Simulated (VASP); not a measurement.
Output of a VASP run:

**OSZICAR**
```
       N       E                     dE             d eps       ncg     rms          rms(c)
DAV:   1     0.175995456539E+03    0.17600E+03   -0.10869E+04  1923   0.145E+03
DAV:   2     0.573942696481E+01   -0.17026E+03   -0.16746E+03  2081   0.347E+02
DAV:   3    -0.115468039982E+02   -0.17286E+02   -0.16905E+02  2420   0.110E+02
DAV:   4    -0.120359140849E+02   -0.48911E+00   -0.48846E+00  2436   0.200E+01
DAV:   5    -0.120473016892E+02   -0.11388E-01   -0.11387E-01  2876   0.297E+00    0.509E+00
DAV:   6    -0.117976041075E+02    0.24970E+00   -0.60451E-01  2842   0.874E+00    0.330E+00
DAV:   7    -0.117785321537E+02    0.19072E-01   -0.16716E-01  2387   0.293E+00    0.100E+00
DAV:   8    -0.117784336383E+02    0.98515E-04   -0.13229E-02  2424   0.120E+00    0.279E-01
DAV:   9    -0.117789211525E+02   -0.48751E-03   -0.14903E-03  2192   0.311E-01    0.828E-02
DAV:  10    -0.117789294682E+02   -0.83156E-05   -0.12990E-04  2732   0.897E-02    0.327E-02
DAV:  11    -0.117789617450E+02   -0.32277E-04   -0.53381E-05  2027   0.445E-02    0.833E-03
DAV:  12    -0.117789620487E+02   -0.30363E-06   -0.21203E-06  2289   0.134E-02
   1 F= -.11778962E+02 E0= -.11778962E+02  d E =-.232371E-12
```

### OUTCAR
```
------------------------ aborting loop because EDIFF is reached ----------------------------------------
  FORCE on cell =-STRESS in cart. coord.  units (eV):
  Direction    XX          YY          ZZ          XY          YZ          ZX
  --------------------------------------------------------------------------------------
  Total        1.9537350      2.0562090      1.7817473      0.1034176      0.0216225      0.4614176
  in kB       39.7291788     41.8129864     36.2318113      2.1029954      0.4396932      9.3829209
  external PRESSURE =      39.2579922 kB  Pullay stress =       0.0000000 kB
  volume of cell :       78.79
      direct lattice vectors                 reciprocal lattice vectors
     1.901288000 -3.283308000  0.000000000     0.262979622 -0.152285439  0.000000000
     1.901288000  3.283308000  0.000000000     0.262979622  0.152285439  0.000000000
     0.000000000  0.000000000  6.310694000     0.000000000  0.000000000  0.158461177
 POSITION                                       TOTAL-FORCE (eV/Angst)
 -----------------------------------------------------------------------------------
      0.00000      0.00000      0.00000         0.240771      0.031027      0.036919
      1.90129      1.09444      1.57767         0.048978     -0.009265      0.335667
      1.98356     -1.09444      4.73302        -0.289749     -0.021762     -0.372586
 -----------------------------------------------------------------------------------
    total drift:                                0.000002      0.000047      0.000013
  FREE ENERGIE OF THE ION-ELECTRON SYSTEM (eV)
  ---------------------------------------------------
  free  energy   TOTEN  =       -11.7789620487 eV

  energy  without entropy=      -11.7789620487  energy(sigma->0) =      -11.77896205
```
(Selected blocks of OUTCAR.)

### POSCAR
```
SnSe2
1
    1.9012880000    -3.2833080000     0.0000000000
    1.9012880000     3.2833080000     0.0000000000
    0.0000000000     0.0000000000     6.3106940000
Sn Se
1 2
Direct
  0.0000000000   0.0000000000   0.0000000000
  0.3333330000   0.6666670000   0.2500000000
  0.6883030000   0.3549690000   0.7500000000
```

Write an INCAR and KPOINTS that could have produced this output.

This is not unique; one that fits is the input of the run itself, PBE GGA, plane waves, VASP's PBE PAW potentials (set 64).

### KPOINTS
```
Automatic mesh
0
Gamma
6 6 3
0 0 0
```

INCAR:
```
# general
SYSTEM  = SnSe2
PREC    = Accurate
ENCUT   = 400
LREAL   = F
LASPH   = T

# electronic loop
EDIFF   = 1E-6
NELM    = 100
ALGO    = Normal
LMAXMIX = 4

# smearing
ISMEAR  = 0
SIGMA   = 0.05

# functional
GGA     = PE

# ions
ISIF    = 2

# output
LWAVE   = F
LCHARG  = F
```

POTCAR, in this order: Sn_d Se (PBE.64 set). Program: vasp_std.

The compound is SnSe2 in the 1T layered structure. The cell was not relaxed at this level, atoms are displaced from their ideal sites.
